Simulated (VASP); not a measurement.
These are PBE GGA, VASP's PBE PAW potentials (set 64) (plane waves; VASP) values and carry that method's errors.

The input files of a VASP run:

**POSCAR**
```
CuOs
1
    2.6939970000     0.0000000000     0.0000000000
    0.0000000000     2.6939970000     0.0000000000
    0.0000000000     0.0000000000    19.2183000000
Cu Os
2 2
Direct
  0.5000000000   0.5000000000   0.3642360000
  0.5000000000   0.5000000000   0.5452510000
  0.0000000000   0.0000000000   0.4547440000
  0.0000000000   0.0000000000   0.6357640000
```

**KPOINTS**
```
Automatic mesh
0
G
3 3 1
0 0 0
```

INCAR:
```
# general
SYSTEM  = CuOs
PREC    = Accurate
ENCUT   = 300
LREAL   = .FALSE.
LASPH   = .TRUE.

# electronic loop
EDIFF   = 1E-6
NELM    = 100
ALGO    = Normal
LMAXMIX = 6

# smearing
ISMEAR  = -1
SIGMA   = 0.05

# functional
GGA     = PE

# ions
ISIF    = 2

# output
LWAVE   = .FALSE.
LCHARG  = .FALSE.
```

POTCAR, in this order: Cu Os (PBE.64 set). Program: vasp_std.

What VASP printed:

**OUTCAR**
```
 ion  position               nearest neighbor table
   1  0.500  0.500  0.364-   3 2.58   3 2.58   3 2.58   3 2.58
   2  0.500  0.500  0.545-   3 2.58   3 2.58   3 2.58   3 2.58   4 2.58   4 2.58   4 2.58   4 2.58
  LATTYP: Found a simple tetragonal cell.
 ALAT       =     2.6939970000
 C/A-ratio  =     7.1337495921
 Subroutine PRICEL returns:
 Original cell was already a primitive cell.
 Subroutine GETGRP returns: Found  8 space group operations
The static configuration has the point symmetry C_4v.
The dynamic configuration has the point symmetry C_4v.
 Subroutine INISYM returns: Found  8 space group operations
 Subroutine IBZKPT returns following result:
 Found      3 irreducible k-points:

 Following reciprocal coordinates:
            Coordinates               Weight
  0.000000  0.000000  0.000000      1.000000
  0.333333  0.000000  0.000000      4.000000
  0.333333  0.333333  0.000000      4.000000
   k-points           NKPTS =      3   k-points in BZ     NKDIM =      3   number of bands    NBANDS=     23
   number of dos      NEDOS =    301   number of ions     NIONS =      4
   total plane-waves  NPLWV =  28672
   dimension x,y,z NGX =    16 NGY =   16 NGZ =  112
   dimension x,y,z NGXF=    32 NGYF=   32 NGZF=  224
...
```

**OSZICAR**
```
       N       E                     dE             d eps       ncg     rms          rms(c)
DAV:   1     0.257119657967E+03    0.25712E+03   -0.12190E+04   138   0.115E+03
DAV:   2     0.515797336779E+01   -0.25196E+03   -0.24105E+03   145   0.322E+02
DAV:   3    -0.264943894132E+02   -0.31652E+02   -0.30834E+02   236   0.121E+02
DAV:   4    -0.282343637386E+02   -0.17400E+01   -0.16042E+01   183   0.295E+01
DAV:   5    -0.283597425312E+02   -0.12538E+00   -0.11971E+00   206   0.713E+00    0.268E+01
DAV:   6    -0.376964759565E+02   -0.93367E+01   -0.16180E+02   197   0.327E+02    0.258E+01
DAV:   7    -0.373909493446E+02    0.30553E+00   -0.20251E+02   220   0.124E+02    0.232E+01
DAV:   8    -0.253249115764E+02    0.12066E+02   -0.68966E+01   230   0.720E+01    0.846E+00
DAV:   9    -0.259033834639E+02   -0.57847E+00   -0.25983E+01   236   0.989E+01    0.154E+01
DAV:  10    -0.247299910187E+02    0.11734E+01   -0.11909E+01   228   0.544E+01    0.715E+00
DAV:  11    -0.242379761115E+02    0.49201E+00   -0.27934E+00   220   0.189E+01    0.251E+00
DAV:  12    -0.242318422850E+02    0.61338E-02   -0.23213E-01   215   0.479E+00    0.230E+00
DAV:  13    -0.242140107518E+02    0.17832E-01   -0.14109E-01   220   0.508E+00    0.170E+00
DAV:  14    -0.241982960128E+02    0.15715E-01   -0.19705E-01   206   0.112E+01    0.135E+00
DAV:  15    -0.241875018786E+02    0.10794E-01   -0.57763E-02   236   0.382E+00    0.362E-01
DAV:  16    -0.241875888653E+02   -0.86987E-04   -0.46770E-03   183   0.691E-01    0.270E-01
DAV:  17    -0.241872855099E+02    0.30336E-03   -0.75754E-03   252   0.353E-01    0.191E-01
DAV:  18    -0.241871269751E+02    0.15853E-03   -0.16680E-03   207   0.604E-01    0.282E-02
DAV:  19    -0.241871916071E+02   -0.64632E-04   -0.21258E-04   200   0.118E-01    0.508E-02
DAV:  20    -0.241871938440E+02   -0.22370E-05   -0.29112E-04   207   0.239E-01    0.432E-02
DAV:  21    -0.241872236707E+02   -0.29827E-04   -0.27297E-05   182   0.109E-01    0.357E-02
DAV:  22    -0.241872569131E+02   -0.33242E-04   -0.12644E-04   214   0.214E-01    0.203E-02
DAV:  23    -0.241872760366E+02   -0.19123E-04   -0.11821E-05   173   0.248E-02    0.232E-02
DAV:  24    -0.241873009363E+02   -0.24900E-04   -0.43984E-05   127   0.400E-02    0.130E-02
DAV:  25    -0.241873226478E+02   -0.21712E-04   -0.10296E-05   143   0.392E-02    0.337E-03
DAV:  26    -0.241873352571E+02   -0.12609E-04   -0.21752E-06   112   0.112E-02    0.542E-03
DAV:  27    -0.241873489758E+02   -0.13719E-04   -0.25021E-06   120   0.207E-02    0.430E-03
DAV:  28    -0.241873529906E+02   -0.40149E-05   -0.90764E-07   104   0.173E-02    0.416E-03
DAV:  29    -0.241873532341E+02   -0.24345E-06   -0.17608E-07    90   0.414E-03
   1 F= -.24187353E+02 E0= -.24141600E+02  d E =-.915058E-01
```

### OUTCAR
```
------------------------ aborting loop because EDIFF is reached ----------------------------------------
  FORCE on cell =-STRESS in cart. coord.  units (eV):
  Direction    XX          YY          ZZ          XY          YZ          ZX
  --------------------------------------------------------------------------------------
  Total        1.8292685      1.8292685      0.0472709      0.0000000      0.0000000      0.0000000
  in kB       21.0125548     21.0125548      0.5429942      0.0000000      0.0000000      0.0000000
  external PRESSURE =      14.1893679 kB  Pullay stress =       0.0000000 kB
  volume of cell :      139.48
      direct lattice vectors                 reciprocal lattice vectors
     2.693997000  0.000000000  0.000000000     0.371195662  0.000000000  0.000000000
     0.000000000  2.693997000  0.000000000     0.000000000  0.371195662  0.000000000
     0.000000000  0.000000000 19.218300000     0.000000000  0.000000000  0.052033739
 POSITION                                       TOTAL-FORCE (eV/Angst)
 -----------------------------------------------------------------------------------
      1.34700      1.34700      7.00000         0.000000      0.000000     -0.019800
      1.34700      1.34700     10.47880         0.000000     -0.000000      0.110620
      0.00000      0.00000      8.73941         0.000000     -0.000000     -0.264135
      0.00000      0.00000     12.21830         0.000000     -0.000000      0.173315
 -----------------------------------------------------------------------------------
    total drift:                                0.000000      0.000000     -0.000736
  FREE ENERGIE OF THE ION-ELECTRON SYSTEM (eV)
  ---------------------------------------------------
  free  energy   TOTEN  =       -24.1873532341 eV

  energy  without entropy=      -24.0958474505  energy(sigma->0) =      -24.14160034
```
(Selected blocks of OUTCAR.)

At this cut-off the stress carries a Pulay error, which pulls relaxed volumes low. The cell holds a wide vacuum, so values per volume refer to the whole cell.

The cell is a hypothetical four-layer sheet with vacuum, built from a generated structure and run without spin polarisation. The 3×3×1 mesh is coarse for a metal with so short an in-plane cell, so the energy, forces and stress are not converged in k-points.
